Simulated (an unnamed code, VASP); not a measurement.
# MoSe2: VASP beside the unnamed code, part 2 of 2

Aim: how closely do two programs agree when they are given the same cell, functional and k mesh? The cell is generated by rule, not measured, and may not be a known phase. Of the first pair: The structure shown is the start of the unnamed-code relaxation below; VASP solves that cell, so the two are compared at the walk's first step.

VASP 6.6.1 and the unnamed code.

So far. Step 3 (VASP: single point, PBE with D3(BJ), start cell, pair 1): The run ends at a pressure of 9.75 GPa, with forces up to 0.87 eV/Å.

The structure was built from a prototype and need not be the compound's stable phase.

**4. Differences**

Known differences besides the potentials themselves: fixed occupations in the unnamed code, narrow Gaussian smearing in VASP; the data sets hold 138 valence electrons in the unnamed code (on its default PAW (the set named soft_2) files) and 78 in VASP; the cutoff is 420 eV in the unnamed code and 400 eV in VASP. Total energies have different zeros and are not compared.

Forces (eV/Å; atoms numbered as in POSCAR):

| atom | unnamed code x, y, z | VASP x, y, z |
| --- | --- | --- |
| Se1 | 0.000, 0.000, -0.794 | 0.000, 0.000, -0.842 |
| Se2 | 0.000, 0.000, 0.820 | 0.000, 0.000, 0.868 |
| Se3 | 0.000, 0.000, -0.794 | 0.000, 0.000, -0.842 |
| Se4 | 0.000, 0.000, 0.820 | 0.000, 0.000, 0.868 |
| Se5 | 0.000, 0.000, -0.794 | 0.000, 0.000, -0.842 |
| Se6 | 0.000, 0.000, 0.820 | 0.000, 0.000, 0.868 |
| Mo7 | 0.000, 0.000, -0.026 | 0.000, 0.000, -0.026 |
| Mo8 | 0.000, 0.000, -0.026 | 0.000, 0.000, -0.026 |
| Mo9 | 0.000, 0.000, -0.026 | 0.000, 0.000, -0.026 |

The forces differ by 22 meV/Å r.m.s., which is 5.6 % of the r.m.s. force of 0.403 eV/Å (both taken over all components).

**5. The unnamed code: relaxation, PBE with D3(BJ)**

This run makes the geometry at which the two programs are then compared.

The structure compared here is the end of the unnamed-code relaxation.

This is the run of step 2 again, met here at its other cell.

**6. VASP: single point, PBE with D3(BJ), cell relaxed in part, pair 2**

The same cell, functional and mesh now go to VASP, with its own data sets.

Contents of INCAR:

```
SYSTEM = MoSe2
PREC = Accurate
ENCUT = 500
EDIFF = 1E-06
NELM = 120
ISMEAR = 0
SIGMA = 0.01
LREAL = .FALSE.
ALGO = Normal
GGA = PE
IVDW = 12
NBANDS = 48
LASPH = .TRUE.
LORBIT = 11
LWAVE = .FALSE.
LCHARG = .FALSE.
ISIF = 2
GGA_COMPAT = .FALSE.
EFERMI = MIDGAP
KPAR = 2
```

Contents of POSCAR:

```
MoSe2
1.0
    3.1700000000      0.0000000000      0.0000000000
   -1.5850000000      2.7453005300      0.0000000000
    0.0000000000      0.0000000000     19.3989059893
Se Mo
6 3
Direct
    0.3333333333      0.6666666667      0.9977892888
    0.3333333333      0.6666666667      0.1744173706
    0.0000000000      0.0000000000      0.3311226221
    0.0000000000      0.0000000000      0.5077507039
    0.6666666667      0.3333333333      0.6644559554
    0.6666666667      0.3333333333      0.8410840373
    0.0000000000      0.0000000000      0.0860407633
    0.6666666667      0.3333333333      0.4193740966
    0.3333333333      0.6666666667      0.7527074300
```

Contents of KPOINTS:

```
Automatic mesh
0
Gamma
8 8 2
0 0 0
```

The projector-augmented-wave data sets are Se and Mo_sv (PBE family, release 64).

Run with:

```console
mpirun -np 2 vasp_std
```

Numbers of over 12 decimals in the logs are rounded to 6 here.

The program printed:

```text
[... set-up lines as in an earlier step ...]
 entering main loop
       N       E                     dE             d eps       ncg     rms          rms(c)
DAV:   1     0.697480198230E+03    0.69748E+03   -0.42068E+04  2080   0.148E+03
DAV:   2    -0.194445112003E+02   -0.71692E+03   -0.69343E+03  2336   0.384E+02
DAV:   3    -0.607775980124E+02   -0.41333E+02   -0.40545E+02  2384   0.801E+01
DAV:   4    -0.617733089461E+02   -0.99571E+00   -0.98751E+00  2368   0.116E+01
[...]
DAV:  13    -0.591631335689E+02   -0.19284E-04   -0.10067E-04  2296   0.432E-02    0.125E-02
DAV:  14    -0.591631345739E+02   -0.10050E-05   -0.62128E-06  2168   0.108E-02    0.346E-03
DAV:  15    -0.591631348619E+02   -0.28797E-06   -0.19970E-06  1744   0.577E-03
   1 F= -.63703565E+02 E0= -.63703565E+02  d E =0.000000E+00
```

Parts of OUTCAR (step 6):

```text
 Edisp (eV)   -4.54043

  Total       9.20812     9.20812     0.41098    -0.00000     0.00000     0.00000
  in kB      87.38868    87.38868     3.90041    -0.00000     0.00000     0.00000
  external pressure =       59.56 kB  Pullay stress =        0.00 kB

 POSITION                                       TOTAL-FORCE (eV/Angst)
 -----------------------------------------------------------------------------------
     -0.00000      1.83020     19.35602         0.000000     -0.000000     -0.039931
     -0.00000      1.83020      3.38351        -0.000000     -0.000000      0.040254
      0.00000      0.00000      6.42342         0.000000     -0.000000     -0.039931
      0.00000      0.00000      9.84981        -0.000000      0.000000      0.040254
      1.58500      0.91510     12.88972         0.000000     -0.000000     -0.039931
      1.58500      0.91510     16.31611        -0.000000      0.000000      0.040254
      0.00000      0.00000      1.66910        -0.000000     -0.000000     -0.000323
      1.58500      0.91510      8.13540        -0.000000      0.000000     -0.000323
     -0.00000      1.83020     14.60170        -0.000000     -0.000000     -0.000323
 -----------------------------------------------------------------------------------
    total drift:                                0.000000     -0.000000     -0.000374

  FREE ENERGIE OF THE ION-ELECTRON SYSTEM (eV)
  ---------------------------------------------------
  free  energy   TOTEN  =       -63.7035645014 eV

  energy  without entropy=      -63.7035645014  energy(sigma->0) =      -63.70356450

[... 1 part as in an earlier step ...]

[... 2 further parts left out ...]
[key lines of the parts left out:]
E-fermi :   7.5471
```

The run ends at a pressure of 5.96 GPa, with forces up to 0.040 eV/Å.

**7. Side by side**

What differs besides the data sets and the points named for the pairs above, as far as they apply: the data sets hold 138 valence electrons in the unnamed code (on its default PAW (the set named soft_2) files) and 78 in VASP; the cutoff is 420 eV in the unnamed code and 500 eV in VASP; the unnamed code's pressure holds a Pulay correction, VASP's none. Total energies have different zeros and are not compared.

The two programs side by side:

| quantity | unnamed code | VASP | difference |
| --- | --- | --- | --- |
| pressure (GPa) | 5.65 | 5.96 | -0.31 |
| gap on the k mesh (eV) | 1.029 | 1.024 | +0.004 |

The largest component of a force difference here is 40 meV/Å. A gap on the mesh is an upper bound, since the band edges may lie between its points.

**8. Summary of results**

```
r.m.s. force difference (single point, PBE with D3(BJ), start cell, pair 1)           : 5.6 % of the r.m.s. force
r.m.s. force difference (single point, PBE with D3(BJ), cell relaxed in part, pair 2) : 19 meV/Å
```

What this shows: The r.m.s. force difference is 5.6 % of the r.m.s. force (single point, PBE with D3(BJ), start cell, pair 1), beyond the 3 % picked in this series as the mark of a large difference. The data sets hold unlike numbers of valence electrons (138 in the unnamed code and 78 in VASP), so part of the differences may come from the potentials. What causes the difference of the single point, PBE with D3(BJ), start cell, pair 1 pair stays open here. What causes the difference of the single point, PBE with D3(BJ), cell relaxed in part, pair 2 pair stays open here. How closely two codes agree says nothing of how well the functional describes the real material.

[Lines on the potential files, build, host, timing and source positions are cut from VASP's logs without a mark.]

[Logs are printed without paths, hosts, clocks, repeated set-up lines and the standing remarks that a program may print on its own settings, such as how far it seeks lower states.]

[Hosts, paths, dates, database ids (printed as entryN), source tags and the programs' standing remarks are cut or masked in the printed files.]

[VASP runs that did not converge can be left out without a line of their own.]
